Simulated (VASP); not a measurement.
```yaml
crystal:
  lattice:
    - [1.99147, -3.44932, 0.00000]
    - [1.99147, 3.44932, 0.00000]
    - [0.00000, 0.00000, 5.44730]
  atoms:
    - { symbol: Mn, position: [0.00000, 0.00000, 0.50000], spin: 2.8 }
    - { symbol: Mn, position: [0.00000, 0.00000, 0.00000], spin: 2.8 }
    - { symbol: Sb, position: [0.33333, 0.66667, 0.25000], spin: -0.1 }
    - { symbol: Sb, position: [0.66667, 0.33333, 0.75000], spin: -0.1 }
```

All values below come from PBEsol GGA, VASP's PBE PAW potentials (set 64) (plane waves; VASP). Run with 500 eV cut-off, 9×9×6 Γ-centred mesh, first-order Methfessel-Paxton smearing of 0.10 eV, potentials Mn_pv Sb.

Unless said otherwise, spin-orbit coupling is left out, though it shifts the bands of the heavy elements here.

Problem. Predict the cell moment, energy per atom (σ→0), band gap (on the k-mesh) with the smallest direct gap where there is one.

Solution. 
| Property | Value |
|---|---|
| band gap (on the k-mesh) | none (metal, semimetal or under 0.01 eV) |
| cell moment | 5.62 μB |
| energy per atom (σ→0) | -7121 meV/atom |

Problem. Give the moment on each site (PAW-sphere projection).

Solution. 
```
site  moment (μB)
----  -----------
Mn1          2.85
Mn2          2.85
Sb3         -0.11
Sb4         -0.11
```

Only differences to runs with the same potentials and settings are physical.

The compound is MnSb in the NiAs type structure. It was relaxed first, which changed the volume by -12 %.
